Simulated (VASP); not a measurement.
# RhSe2 in VASP: notebook, part 2 of 2

VASP 6.6.1. Earlier steps stand in the parts before.

## 3. Single point, PBE

This run uses another cell than the first one, of 20.10 Å³/atom.

The input, INCAR:

```
SYSTEM = RhSe2
PREC = Accurate
ENCUT = 500
EDIFF = 1E-6
ISMEAR = -1
SIGMA = 0.05
LREAL = .FALSE.
LASPH = .TRUE.
NELM = 120
ALGO = Normal
ISIF = 2
LWAVE = .FALSE.
LCHARG = .FALSE.
GGA = PE
NBANDS = 20
GGA_COMPAT = .FALSE.
```

The input, KPOINTS:

```
Automatic mesh
0
G
  8 8 8
  0 0 0
```

The input, POSCAR:

```
RhSe2
1.0
    0.0000000000      3.1122980982      3.1122980982
    3.1122980982      0.0000000000      3.1122980982
    3.1122980982      3.1122980982      0.0000000000
Rh Se
1 2
Direct
    0.0000000000      0.0000000000      0.0000000000
    0.2500000000      0.2500000000      0.2500000000
    0.7500000000      0.7500000000      0.7500000000
```

Potentials or basis: VASP PAW PBE potentials, release 64 (Rh_pv, Se).

Run with:

```console
cat potpaw_PBE.64/Rh_pv/POTCAR potpaw_PBE.64/Se/POTCAR > POTCAR
mpirun -np 1 vasp_std > vasp.out
```

OUTCAR:

```text
SYSTEM = RhSe2
   PREC = Accurate
   ENCUT = 500
   EDIFF = 1E-6
   ISMEAR = -1
   LREAL = .FALSE.
   LASPH = .TRUE.
   NELM = 120
   ISIF = 2
   GGA = PE

 ion  position               nearest neighbor table
   1  0.000  0.000  0.000-   3 2.70   3 2.70   3 2.70   2 2.70   3 2.70   2 2.70   2 2.70   2 2.70

   2  0.250  0.250  0.250-   1 2.70   1 2.70   1 2.70   1 2.70
   3  0.750  0.750  0.750-   1 2.70   1 2.70   1 2.70   1 2.70

  LATTYP: Found a face centered cubic cell.
 ALAT       =     6.2245961964

  Lattice vectors:

 A1 = (   0.0000000000,   3.1122980982,   3.1122980982)
 A2 = (   3.1122980982,   0.0000000000,   3.1122980982)
 A3 = (   3.1122980982,   3.1122980982,   0.0000000000)

Analysis of symmetry for initial positions (statically):
=====================================================================
 Subroutine PRICEL returns:
 Original cell was already a primitive cell.

 Routine SETGRP: Setting up the symmetry group for a
 face centered cubic supercell.

 Subroutine GETGRP returns: Found 48 space group operations
 (whereof 48 operations were pure point group operations)
 out of a pool of 48 trial point group operations.

The static configuration has the point symmetry O_h .

Analysis of symmetry for dynamics (positions and initial velocities):
=====================================================================
 Subroutine PRICEL returns:
 Original cell was already a primitive cell.

 Routine SETGRP: Setting up the symmetry group for a
 face centered cubic supercell.

 Subroutine GETGRP returns: Found 48 space group operations
 (whereof 48 operations were pure point group operations)
 out of a pool of 48 trial point group operations.

The dynamic configuration has the point symmetry O_h .

 Subroutine INISYM returns: Found 48 space group operations
[... 111 lines left out ...]
   NUPDOWN=      -1.0000    fix difference up-down
   EMIN   =  10.00;   EMAX   =-10.00  energy-range for DOS
   EFERMI =   0.00;   METHOD = LEGACY
   ISMEAR =    -1;   SIGMA  =   0.05  broadening in eV -4-tet -1-fermi 0-gaus
   EFERMI_NEDOS =   21; number of points for ismear=-14 and -15
   IALGO  =     38    algorithm
   IMIX   =      4    mixing-type and parameters
     AMIX     =   0.40;   BMIX     =  1.00
     AMIX_MAG =   1.60;   BMIX_MAG =  1.00
  volume/ion in A,a.u.               =      20.10       135.63
  Fermi-wavevector in a.u.,A,eV,Ry     =   1.252482  2.366848 21.343618  1.568712
  Thomas-Fermi vector in A             =   2.386380
   LORBIT       =      0    0 simple, 1 ext, 2 COOP (PROOUT), +10 PAW based schemes
   GGA     = PE    functional components
   LHFCALC =     F    Hartree Fock is set to
   AEXX    =    0.0000 exact exchange contribution
   IVDW    =     0    specifies the selected vdW correction
   LEPSILON=     F    determine dielectric tensor
   LRPA    =     F    only Hartree local field effects (RPA)
 non-spin polarized calculation
  energy-cutoff  :      500.00
  volume of cell :       60.29
 maximum number of plane-waves:      1543
   NGX = 17   NGY = 17   NGZ = 17

 number of electron      26.9999988 magnetization

 Free energy of the ion-electron system (eV)
  ---------------------------------------------------
  ext. energy  EPLUGINS =         0.00000000
  ---------------------------------------------------
  free energy    TOTEN  =       -14.86870293 eV

  energy without entropy =      -14.85222101  energy(sigma->0) =      -14.86046197

 E-fermi :   6.2240     XC(G=0): -10.7263

 val. band max:        6.1670326584   @ k =   0.5000   0.2500   0.1250
 cond. band min:       6.2534991684   @ k =  -0.3750   0.3750   0.1250
 fundamental gap:      0.0864665100
 Fermi energy:         6.2239549299

 k-point     1 :       0.0000    0.0000    0.0000
  band No.  band energies     occupation
      1     -40.1756      2.00000
      2     -40.1756      2.00000
      3     -40.1756      2.00000
      4      -9.1491      2.00000
      5      -5.2981      2.00000
      6       0.6008      2.00000
[... 541 lines left out ...]
     19      15.3492      0.00000
     20      15.4368      0.00000

 [... further k-points ...]

------------------------ aborting loop because EDIFF is reached ----------------------------------------

  FORCE on cell =-STRESS in cart. coord.  units (eV):
  Direction    XX          YY          ZZ          XY          YZ          ZX
  --------------------------------------------------------------------------------------
  -------------------------------------------------------------------------------------
  Total       -1.7325439     -1.7325439     -1.7325439     -0.0000000     -0.0000000      0.0000000
  in kB      -46.0385120    -46.0385120    -46.0385120     -0.0000000     -0.0000000      0.0000000
  external PRESSURE =     -46.0385120 kB  Pullay stress =       0.0000000 kB

 VOLUME and BASIS-vectors are now :
 -----------------------------------------------------------------------------
  energy-cutoff  :      500.00
  volume of cell :       60.29
      direct lattice vectors                 reciprocal lattice vectors
     0.000000000  3.112298098  3.112298098    -0.160652992  0.160652992  0.160652992
     3.112298098  0.000000000  3.112298098     0.160652992 -0.160652992  0.160652992
     3.112298098  3.112298098  0.000000000     0.160652992  0.160652992 -0.160652992

 POSITION                                       TOTAL-FORCE (eV/Angst)
 -----------------------------------------------------------------------------------
      0.00000      0.00000      0.00000        -0.000000     -0.000000     -0.000000
      1.55615      1.55615      1.55615        -0.000000     -0.000000     -0.000000
      4.66845      4.66845      4.66845         0.000000      0.000000      0.000000
 -----------------------------------------------------------------------------------
    total drift:                                0.000000     -0.000000      0.000000

  FREE ENERGIE OF THE ION-ELECTRON SYSTEM (eV)
  ---------------------------------------------------
  free  energy   TOTEN  =       -14.8687029331 eV

  energy  without entropy=      -14.8522210114  energy(sigma->0) =      -14.86046197
```

Run time: 20 s. Hardware: 1 thread of AMD EPYC 7R43 (Zen 3), shared host; peak memory 0.15 GiB.

What came out:

| Item | Value |
| --- | --- |
| Free energy | -14.8687 eV |
| Pressure | -4.6 GPa |
| Band gap on the k mesh | zero (an odd number of electrons rules out a gap without spin polarisation) |

Caveat: the cell stands under tension; an odd number of electrons without spin polarisation forces a metal; a magnetic or distorted state may lie lower.

## 4. Single point, PBE

This run uses another cell than the first one, of 20.49 Å³/atom.

The input, INCAR:

```
PREC = Accurate ; ENCUT = 500
EDIFF = 1E-6 ; ISMEAR = -1
SIGMA = 0.05 ; LREAL = F
LASPH = T ; NELM = 120
ALGO = Normal ; ISIF = 2
LWAVE = F ; LCHARG = T
GGA = PE ; LELF = T
LVHAR = T ; NBANDS = 20
GGA_COMPAT = F
```

The input, KPOINTS:

```
regular mesh
0
Gamma
  8 8 8
```

The input, POSCAR:

```
RhSe2
1.0
    0.0000000000      3.1325083924      3.1325083924
    3.1325083924      0.0000000000      3.1325083924
    3.1325083924      3.1325083924      0.0000000000
Rh Se
1 2
Direct
    0.0000000000      0.0000000000      0.0000000000
    0.2500000000      0.2500000000      0.2500000000
    0.7500000000      0.7500000000      0.7500000000
```

Run with:

```console
cat potpaw_PBE.64/Rh_pv/POTCAR potpaw_PBE.64/Se/POTCAR > POTCAR
mpirun -np 1 vasp_std > vasp.out
```

It took 23 s on 1 thread of Intel Xeon 8481C, shared host; peak memory 0.19 GiB.

It converged, with:

```
Free energy            : -14.8282 eV
Pressure               : -6.3 GPa
Band gap on the k mesh : zero (an odd number of electrons rules out a gap without spin polarisation)
```

Levels at points of the mesh, in eV from the Fermi level:
| k point | band 11 | band 12 | band 13 | band 14 | band 15 | band 16 |
| --- | --- | --- | --- | --- | --- | --- |
| (0.00, 0.00, 0.00) | -0.46 | -0.46 | -0.46 | 1.04 | 1.04 | 1.04 |
| (0.50, 0.00, 0.00) | -2.87 | -2.05 | -2.05 | -1.04 | 1.13 | 1.13 |
| (0.50, 0.50, 0.00) | -1.96 | -1.84 | -1.16 | 1.24 | 2.07 | 2.07 |

Caveat: the cell stands under tension; an odd number of electrons without spin polarisation forces a metal; a magnetic or distorted state may lie lower.

## 5. Single point, PBE

This run uses another cell than the first one, of 20.89 Å³/atom.

The input, INCAR:

```
SYSTEM = RhSe2
PREC = Accurate ; ENCUT = 500
EDIFF = 1E-6 ; ISMEAR = -1
SIGMA = 0.05 ; LREAL = .False.
LASPH = .True. ; NELM = 120
ALGO = Normal ; ISIF = 2
LWAVE = .False. ; LCHARG = .False.
GGA = PE ; NBANDS = 20
GGA_COMPAT = .False.
```

The input, KPOINTS:

```
Automatic mesh
0
Gamma
  8 8 8
  0 0 0
```

The input, POSCAR:

```
RhSe2
1.0
    0.0000000000      3.1524612131      3.1524612131
    3.1524612131      0.0000000000      3.1524612131
    3.1524612131      3.1524612131      0.0000000000
Rh Se
1 2
Direct
    0.0000000000      0.0000000000      0.0000000000
    0.2500000000      0.2500000000      0.2500000000
    0.7500000000      0.7500000000      0.7500000000
```

Run with:

```console
cat potpaw_PBE.64/Rh_pv/POTCAR potpaw_PBE.64/Se/POTCAR > POTCAR
mpirun -np 1 vasp_std > vasp.out
```

It took 31 s on 1 thread of Intel Xeon 8481C, shared host; peak memory 0.22 GiB.

Results (log left out):

| Property | Result |
| --- | --- |
| Free energy | -14.7756 eV |
| Pressure | -7.9 GPa |
| Band gap on the k mesh | zero (an odd number of electrons rules out a gap without spin polarisation) |

Levels at points of the mesh, in eV from the Fermi level:
| k point | band 11 | band 12 | band 13 | band 14 | band 15 | band 16 |
| --- | --- | --- | --- | --- | --- | --- |
| (0.00, 0.00, 0.00) | -0.44 | -0.44 | -0.44 | 1.02 | 1.02 | 1.02 |
| (0.50, 0.00, 0.00) | -2.79 | -1.98 | -1.98 | -1.03 | 1.11 | 1.11 |
| (0.50, 0.50, 0.00) | -1.88 | -1.77 | -1.14 | 1.21 | 2.01 | 2.01 |

Caveat: the cell stands under tension; an odd number of electrons without spin polarisation forces a metal; a magnetic or distorted state may lie lower.

## 6. Single point, PBE (atoms moved at random)

The input, INCAR:

```
  ALGO = Normal
  EDIFF = 1E-6
  ENCUT = 500
  GGA = PE
  GGA_COMPAT = False
  ISIF = 2
  ISMEAR = -1
  LASPH = True
  LCHARG = False
  LREAL = False
  LWAVE = False
  NBANDS = 20
  NELM = 120
  PREC = Accurate
  SIGMA = 0.05
```

The input, KPOINTS:

```
k-points
0
Gamma
  8 8 8
```

The input, POSCAR:

```
RhSe2
1.0
    0.0000000000      3.0918218600      3.0918218600
    3.0918218600      0.0000000000      3.0918218600
    3.0918218600      3.0918218600      0.0000000000
Rh Se
1 2
Direct
    0.0017510000      0.0125430000      0.0049920000
    0.2445150000      0.2492480000      0.2569840000
    0.7475350000      0.7555090000      0.7483020000
```

Potentials or basis: VASP PAW PBE potentials, release 64 (Rh_pv, Se).

Run with:

```console
cat potpaw_PBE.64/Rh_pv/POTCAR potpaw_PBE.64/Se/POTCAR > POTCAR
mpirun -np 1 vasp_std > vasp.out
```

It took 1.9 min on 1 thread of Intel Xeon 8481C, shared host; peak memory 0.39 GiB.

It converged, with:

```yaml
Free_energy: -14.8847 eV
Pressure: -2.5 GPa
Largest_force: 0.264 eV/Å
Band_gap_on_the_k_mesh: zero (an odd number of electrons rules out a gap without spin polarisation)
```

Forces on the atoms (eV/Å):
```
Rh  -0.152 -0.103 -0.189
Se   0.056  0.001  0.201
Se   0.096  0.102 -0.012
```

Stress tensor (GPa, compression positive):
```
-2.49  0.10  0.02
 0.10 -2.50  0.02
 0.02  0.02 -2.46
```

Levels at points of the mesh, in eV from the Fermi level:
| k point | band 9 | band 10 | band 11 | band 12 | band 13 | band 14 | band 15 | band 16 | band 17 | band 18 |
| --- | --- | --- | --- | --- | --- | --- | --- | --- | --- | --- |
| (0.00, 0.00, 0.00) | -2.40 | -2.39 | -0.51 | -0.46 | -0.45 | 1.06 | 1.07 | 1.11 | 4.22 | 4.24 |
| (0.50, 0.00, 0.00) | -3.14 | -3.06 | -2.95 | -2.20 | -2.18 | -1.06 | 1.13 | 1.22 | 6.97 | 7.03 |
| (0.00, 0.50, 0.00) | -3.11 | -3.06 | -2.95 | -2.21 | -2.18 | -1.06 | 1.14 | 1.22 | 6.93 | 7.07 |
| (0.00, 0.00, 0.50) | -3.16 | -3.08 | -2.99 | -2.21 | -2.20 | -1.05 | 1.15 | 1.20 | 6.92 | 7.11 |
| (0.50, 0.50, 0.50) | -3.14 | -3.03 | -2.96 | -2.24 | -2.20 | -1.05 | 1.13 | 1.23 | 6.92 | 7.10 |
| (0.50, 0.50, 0.00) | -3.27 | -3.17 | -2.12 | -2.00 | -1.21 | 1.34 | 2.12 | 2.23 | 3.36 | 7.59 |
| (0.00, 0.50, 0.50) | -3.23 | -3.21 | -2.11 | -2.00 | -1.20 | 1.33 | 2.17 | 2.18 | 3.37 | 7.59 |
| (0.50, 0.00, 0.50) | -3.25 | -3.21 | -2.12 | -2.00 | -1.20 | 1.33 | 2.16 | 2.18 | 3.36 | 7.59 |

Caveat: the cell differs from its parent crystal (atoms moved at random); an odd number of electrons without spin polarisation forces a metal; a magnetic or distorted state may lie lower.

## 7. Overview

| cell | gap on the mesh (eV) | pressure (GPa) |
| --- | --- | --- |
| a = 4.372 Å, angles 60.0°, 3 atoms, atomic positions A | none | -2.6 |
| a = 4.401 Å, angles 60.0°, 3 atoms, atomic positions A | none | -4.6 |
| a = 4.430 Å, angles 60.0°, 3 atoms, atomic positions A | none | -6.3 |
| a = 4.458 Å, angles 60.0°, 3 atoms, atomic positions A | none | -7.9 |
| a = 4.372 Å, angles 60.0°, 3 atoms, atomic positions B | none | -2.5 |

Alike in all rows: task single point; level PBE; potentials or basis VASP PAW PBE potentials, release 64 (Rh_pv, Se); no spin polarisation; k mesh 8 × 8 × 8; cutoff (eV) 500; smearing fermi-dirac 0.05 eV.

Caveats: an odd number of electrons without spin polarisation forces a metal; a magnetic or distorted state may lie lower; the cell stands under tension (at least some runs).

Absolute energies hang on the potentials; compare differences alone.

The gap in the log of VASP goes by the Fermi energy; the results here count the filled bands.